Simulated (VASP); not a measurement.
# PtI4 (P6/mmm) in VASP: single point with PBE

Aim: the single point of PtI4 with PBE.

Program: VASP 6.6.1. These are calculated values, not measurements. Logs are shortened: lines on timing, memory, paths and dates and some standing lists are left out, and cuts for length are marked.

### Step 1. The cell of the first run

The structure is hexagonal, space group P6/mmm (No. 191). The conventional cell has a = 6.285 Å, b = 6.285 Å, c = 5.509 Å, α = 90.00°, β = 90.00°, γ = 120.00°. Within 3.6 Å of Pt (site symmetry 6/mmm) lie 8 I at 2.75 to 3.14 Å. I (site symmetry mmm) has 8 I at 3.14 to 4.18 Å and 2 Pt at 3.14 Å within 4.2 Å. I (site symmetry 6/mmm) has 2 Pt at 2.75 Å within 3.6 Å.

The cell was generated, and may not be a known phase.

### Step 2. Single point, PBE

File INCAR:

```
SYSTEM = PtI4
ALGO = Normal ; EDIFF = 1E-6
ENCUT = 500 ; GGA = PE
GGA_COMPAT = .False. ; ISIF = 2
ISMEAR = 0 ; LASPH = .True.
LCHARG = .False. ; LREAL = .False.
LWAVE = .False. ; NBANDS = 27
NELM = 120 ; PREC = Accurate
SIGMA = 0.15
```

File KPOINTS:

```
k-points
0
Gamma
  2 2 2
  0 0 0
```

File POSCAR:

```
PtI4
1.0
    6.2847949480     -0.0000000027      0.0000000000
   -3.1423974717      5.4427920839      0.0000000000
    0.0000000000      0.0000000000      5.5087372168
Pt I
1 4
Direct
    0.0000000000      0.0000000000      0.0000000000
    0.5000000000      0.0000000000      0.0000000000
    0.0000000000      0.5000000000      0.0000000000
    0.5000000000      0.5000000000      0.0000000000
    0.0000000000      0.0000000000      0.5000000000
```

Potentials or basis: VASP PAW PBE potentials, release 64 (Pt, I).

Launch:

```console
$ cat potpaw_PBE.64/Pt/POTCAR potpaw_PBE.64/I/POTCAR > POTCAR
$ mpirun -np 1 vasp_std > vasp.out
```

OUTCAR:

```text
SYSTEM = PtI4
   EDIFF = 1E-6
   ENCUT = 500
   GGA = PE
   ISIF = 2
   ISMEAR = 0
   LASPH = .True.
   LREAL = .False.
   NELM = 120
   PREC = Accurate

 ion  position               nearest neighbor table
   1  0.000  0.000  0.000-   5 2.75   5 2.75   4 3.14   4 3.14   2 3.14   2 3.14   3 3.14   3 3.14

   2  0.500  0.000  0.000-   3 3.14   3 3.14   1 3.14   1 3.14   4 3.14   4 3.14
   3  0.000  0.500  0.000-   2 3.14   2 3.14   4 3.14   4 3.14   1 3.14   1 3.14
   4  0.500  0.500  0.000-   1 3.14   1 3.14   3 3.14   3 3.14   2 3.14   2 3.14
   5  0.000  0.000  0.500-   1 2.75   1 2.75

  LATTYP: Found a hexagonal cell.
 ALAT       =     6.2847949480
 C/A-ratio  =     0.8765182098

  Lattice vectors:

 A1 = (   6.2847949480,  -0.0000000027,   0.0000000000)
 A2 = (  -3.1423974717,   5.4427920839,   0.0000000000)
 A3 = (   0.0000000000,   0.0000000000,   5.5087372168)

Analysis of symmetry for initial positions (statically):
=====================================================================
 Subroutine PRICEL returns:
 Original cell was already a primitive cell.

 Routine SETGRP: Setting up the symmetry group for a
 hexagonal supercell.

 Subroutine GETGRP returns: Found 24 space group operations
 (whereof 24 operations were pure point group operations)
 out of a pool of 24 trial point group operations.

The static configuration has the point symmetry D_6h.

Analysis of symmetry for dynamics (positions and initial velocities):
=====================================================================
 Subroutine PRICEL returns:
 Original cell was already a primitive cell.

 Routine SETGRP: Setting up the symmetry group for a
 hexagonal supercell.

 Subroutine GETGRP returns: Found 24 space group operations
 (whereof 24 operations were pure point group operations)
 out of a pool of 24 trial point group operations.

The dynamic configuration has the point symmetry D_6h.

 Subroutine INISYM returns: Found 24 space group operations
 (whereof 24 operations are pure point group operations),
 and found     1 'primitive' translations

----------------------------------------------------------------------------------------

                                     Primitive cell

  volume of cell :     188.4364

  direct lattice vectors                    reciprocal lattice vectors
     6.284794948 -0.000000003  0.000000000     0.159114181  0.091864615  0.000000000
    -3.142397472  5.442792084  0.000000000     0.000000000  0.183729230  0.000000000
     0.000000000  0.000000000  5.508737217     0.000000000  0.000000000  0.181529806

  length of vectors
     6.284794948  6.284794948  5.508737217     0.183729230  0.183729230  0.181529806

  position of ions in fractional coordinates (direct lattice)
     0.000000000  0.000000000  0.000000000
     0.500000000  0.000000000  0.000000000
     1.000000000  0.500000000  0.000000000
     0.500000000  0.500000000  0.000000000
     0.000000000  0.000000000  0.500000000

  ion indices of the primitive-cell ions
   primitive index   ion index
                 1           1
                 2           2
                 3           3
                 4           4
                 5           5

----------------------------------------------------------------------------------------

 KPOINTS: k-points

Automatic generation of k-mesh.
 Grid dimensions read from file:
 generate k-points for:    2    2    2

 Generating k-lattice:

  Cartesian coordinates                     Fractional coordinates (reciprocal lattice)
     0.079557090  0.045932308  0.000000000     0.500000000 -0.000000000  0.000000000
     0.000000000  0.091864615  0.000000000     0.000000000  0.500000000  0.000000000
     0.000000000  0.000000000  0.090764903     0.000000000  0.000000000  0.500000000

  Length of vectors
     0.091864615  0.091864615  0.090764903

  Shift w.r.t. Gamma in fractional coordinates (k-lattice)
     0.000000000  0.000000000  0.000000000

 Subroutine IBZKPT returns following result:
 ===========================================

 Found      4 irreducible k-points:

 Following reciprocal coordinates:
            Coordinates               Weight
  0.000000  0.000000  0.000000      1.000000
  0.500000  0.000000  0.000000      3.000000
  0.000000  0.000000  0.500000      1.000000
  0.500000  0.000000  0.500000      3.000000
   k-points           NKPTS =      4   k-points in BZ     NKDIM =      4   number of bands    NBANDS=     27
   number of dos      NEDOS =    301   number of ions     NIONS =      5
   total plane-waves  NPLWV =  92160
   dimension x,y,z NGX =    48 NGY =   48 NGZ =   40
   dimension x,y,z NGXF=    96 NGYF=   96 NGZF=   80
   ions per type =               1   4
   NGX,Y,Z   is equivalent  to a cutoff of  12.70, 12.70, 12.07 a.u.
   NGXF,Y,Z  is equivalent  to a cutoff of  25.39, 25.39, 24.14 a.u.
 SYSTEM =  PtI4
   PREC   = accura    normal or accurate (medium, high low for compatibility)
   ISTART =      0    job   : 0-new  1-cont  2-samecut
   ICHARG =      2    charge: 1-file 2-atom 10-const
   ISPIN  =      1    spin polarized calculation?
   LNONCOLLINEAR =      F non collinear calculations
   LSORBIT =      F    spin-orbit coupling
   LASPH  =      T    aspherical Exc in radial PAW
   ENCUT  =  500.0 eV  36.75 Ry    6.06 a.u.  11.46 11.46 10.04*2*pi/ulx,y,z
   NELM   =    120;   NELMIN=  2; NELMDL= -5     # of ELM steps
   EDIFF  = 0.1E-05   stopping-criterion for ELM
   LREAL  =      F    real-space projection
   EDIFFG = 0.1E-04   stopping-criterion for IOM
   NSW    =      0    number of steps for IOM
   IBRION =     -1    ionic relax: 0-MD 1-quasi-New 2-CG
   NFREE  =      0    steps in history (QN), initial steepest desc. (CG)
   ISIF   =      2    stress and relaxation
   ISYM   =      2    0-nonsym 1-usesym 2-fastsym
   POTIM  = 0.5000    time-step for ionic-motion
   TEBEG  =    0.0;   TEEND  =   0.0 temperature during run
   PSTRESS=    0.0 pullay stress
   NELECT =      38.0000    total number of electrons
   NUPDOWN=      -1.0000    fix difference up-down
   EMIN   =  10.00;   EMAX   =-10.00  energy-range for DOS
   EFERMI =   0.00;   METHOD = LEGACY
   ISMEAR =     0;   SIGMA  =   0.15  broadening in eV -4-tet -1-fermi 0-gaus
   EFERMI_NEDOS =   21; number of points for ismear=-14 and -15
   IALGO  =     38    algorithm
   IMIX   =      4    mixing-type and parameters
     AMIX     =   0.40;   BMIX     =  1.00
     AMIX_MAG =   1.60;   BMIX_MAG =  1.00
  volume/ion in A,a.u.               =      37.69       254.33
  Fermi-wavevector in a.u.,A,eV,Ry     =   0.960022  1.814178 12.539697  0.921642
  Thomas-Fermi vector in A             =   2.089269
   LORBIT       =      0    0 simple, 1 ext, 2 COOP (PROOUT), +10 PAW based schemes
   GGA     = PE    functional components
   LHFCALC =     F    Hartree Fock is set to
   AEXX    =    0.0000 exact exchange contribution
   IVDW    =     0    specifies the selected vdW correction
   LEPSILON=     F    determine dielectric tensor
   LRPA    =     F    only Hartree local field effects (RPA)
 non-spin polarized calculation
 Gauss-broadening in eV      SIGMA  =   0.15
  energy-cutoff  :      500.00
  volume of cell :      188.44
 maximum number of plane-waves:      4808
 NGX is ok and might be reduce to    48
   NGX = 23   NGY = 23   NGZ = 21

 number of electron      37.9999995 magnetization

 Free energy of the ion-electron system (eV)
  ---------------------------------------------------
  ext. energy  EPLUGINS =         0.00000000
  ---------------------------------------------------
  free energy    TOTEN  =       -11.45528464 eV

  energy without entropy =      -11.37432541  energy(sigma->0) =      -11.41480503

 E-fermi :   3.4397     XC(G=0):  -8.2618

 val. band max:        3.3741143751   @ k =   0.5000   0.0000   0.5000
 cond. band min:       3.6439822094   @ k =   0.0000   0.0000   0.0000
 fundamental gap:      0.2698678343
 Fermi energy:         3.4396557659

 k-point     1 :       0.0000    0.0000    0.0000
  band No.  band energies     occupation
      1     -10.9884      2.00000
      2      -8.6728      2.00000
      3      -8.6728      2.00000
      4      -8.5015      2.00000
      5      -2.9308      2.00000
      6      -1.5162      2.00000
      7      -1.5162      2.00000
      8      -0.4051      2.00000
      9       1.5935      2.00000
     10       1.6488      2.00000
     11       1.6488      2.00000
     12       1.7866      2.00000
     13       1.8553      2.00000
     14       1.8553      2.00000
     15       2.1039      2.00000
     16       2.1039      2.00000
     17       2.2869      2.00000
     18       2.2869      2.00000
     19       3.1633      1.99083
     20       3.6440      0.05405
     21       4.8904      0.00000
     22       4.8904      0.00000
     23       7.4879      0.00000
     24       8.9713      0.00000
     25      10.1488      0.00000
     26      10.1701      0.00000
     27      10.1705      0.00000

 k-point     2 :       0.5000    0.0000    0.0000
  band No.  band energies     occupation
      1     -10.3446      2.00000
      2      -9.7517      2.00000
      3      -8.7085      2.00000
      4      -8.5151      2.00000
      5      -2.3453      2.00000
      6      -0.2684      2.00000
      7      -0.0839      2.00000
      8       0.1860      2.00000
      9       0.2688      2.00000
     10       0.4565      2.00000
     11       0.8712      2.00000
     12       1.3131      2.00000
     13       1.7359      2.00000
     14       1.8557      2.00000
     15       1.8634      2.00000
     16       2.2051      2.00000
     17       2.3891      2.00000
     18       2.4925      2.00000
     19       2.5050      2.00000
     20       3.2552      1.91791
     21       5.0997      0.00000
     22       5.8789      0.00000
     23       8.1890      0.00000
     24       8.6595      0.00000
     25       9.4919      0.00000
     26       9.9738      0.00000
     27      11.1293      0.00000

 k-point     3 :       0.0000    0.0000    0.5000
  band No.  band energies     occupation
      1     -10.9577      2.00000
      2      -8.6655      2.00000
      3      -8.6655      2.00000
      4      -8.3388      2.00000
      5      -2.9169      2.00000
      6      -1.4039      2.00000
      7      -1.4016      2.00000
      8      -1.4016      2.00000
      9      -0.0976      2.00000
     10       0.7357      2.00000
     11       0.7357      2.00000
     12       1.8572      2.00000
     13       1.8572      2.00000
     14       1.9087      2.00000
     15       1.9157      2.00000
     16       1.9157      2.00000
     17       3.3462      1.62181
     18       3.3462      1.62181
     19       3.6538      0.04350
     20       4.8328      0.00000
     21       4.8328      0.00000
     22       8.1334      0.00000
     23       8.2587      0.00000
     24       9.7446      0.00000
     25      10.8557      0.00000
     26      10.9636      0.00000
     27      11.1343      0.00000

 k-point     4 :       0.5000    0.0000    0.5000
  band No.  band energies     occupation
      1     -10.3338      2.00000
      2      -9.7139      2.00000
      3      -8.6994      2.00000
      4      -8.3289      2.00000
      5      -2.6360      2.00000
      6      -1.1738      2.00000
      7      -0.3941      2.00000
      8      -0.2562      2.00000
      9      -0.0067      2.00000
     10       0.4132      2.00000
     11       0.4521      2.00000
     12       0.8855      2.00000
     13       1.0356      2.00000
     14       1.8694      2.00000
     15       1.8887      2.00000
     16       2.3468      2.00000
     17       3.2619      1.90625
     18       3.3500      1.60180
     19       3.3741      1.46338
     20       4.7132      0.00000
     21       5.1080      0.00000
     22       7.5136      0.00000
     23       8.4209      0.00000
     24       9.1504      0.00000
     25      10.0897      0.00000
     26      10.4302      0.00000
     27      10.5978      0.00000

------------------------ aborting loop because EDIFF is reached ----------------------------------------

  FORCE on cell =-STRESS in cart. coord.  units (eV):
  Direction    XX          YY          ZZ          XY          YZ          ZX
  --------------------------------------------------------------------------------------
  -------------------------------------------------------------------------------------
  Total       -0.2033570     -0.2033570      0.0480020      0.0000000      0.0000000     -0.0000000
  in kB       -1.7290388     -1.7290388      0.4081357      0.0000000      0.0000000     -0.0000000
  external PRESSURE =      -1.0166473 kB  Pullay stress =       0.0000000 kB

 VOLUME and BASIS-vectors are now :
 -----------------------------------------------------------------------------
  energy-cutoff  :      500.00
  volume of cell :      188.44
      direct lattice vectors                 reciprocal lattice vectors
     6.284794948 -0.000000003  0.000000000     0.159114181  0.091864615  0.000000000
    -3.142397472  5.442792084  0.000000000     0.000000000  0.183729230  0.000000000
     0.000000000  0.000000000  5.508737217     0.000000000  0.000000000  0.181529806

 POSITION                                       TOTAL-FORCE (eV/Angst)
 -----------------------------------------------------------------------------------
      0.00000      0.00000      0.00000        -0.000000      0.000000      0.000000
      3.14240     -0.00000      0.00000        -0.000000      0.000000      0.000000
     -1.57120      2.72140      0.00000        -0.000000      0.000000      0.000000
      1.57120      2.72140      0.00000         0.000000      0.000000      0.000000
      0.00000      0.00000      2.75437        -0.000000      0.000000      0.000000
 -----------------------------------------------------------------------------------
    total drift:                               -0.000000      0.000000      0.000000

  FREE ENERGIE OF THE ION-ELECTRON SYSTEM (eV)
  ---------------------------------------------------
  free  energy   TOTEN  =       -11.4552846420 eV

  energy  without entropy=      -11.3743254090  energy(sigma->0) =      -11.41480503
```

It used 27 s of CPU time on 1 thread of Intel(R) Xeon(R) Processor (Emerald Rapids) (shared host).

What came out:

```yaml
Free_energy: -11.4553 eV
Pressure: -0.1 GPa
Band_gap_on_the_k_mesh: zero (bands 19 and 20 overlap by 0.40 eV)
```

Levels at points of the mesh, in eV from the Fermi level:
```
           k point  band 15  band 16  band 17  band 18  band 19  band 20  band 21  band 22  band 23  band 24
(0.00, 0.00, 0.00)    -1.34    -1.34    -1.15    -1.15    -0.28     0.20     1.45     1.45     4.05     5.53
(0.50, 0.00, 0.00)    -1.58    -1.23    -1.05    -0.95    -0.93    -0.18     1.66     2.44     4.75     5.22
(0.00, 0.00, 0.50)    -1.52    -1.52    -0.09    -0.09     0.21     1.39     1.39     4.69     4.82     6.30
(0.50, 0.00, 0.50)    -1.55    -1.09    -0.18    -0.09    -0.07     1.27     1.67     4.07     4.98     5.71
```

Caveat: the k points lie up to 0.58 Å⁻¹ apart; spin-orbit coupling is left out, which moves the levels of the heavy elements.

The gap in the log of VASP goes by the Fermi energy; the results here count the filled bands.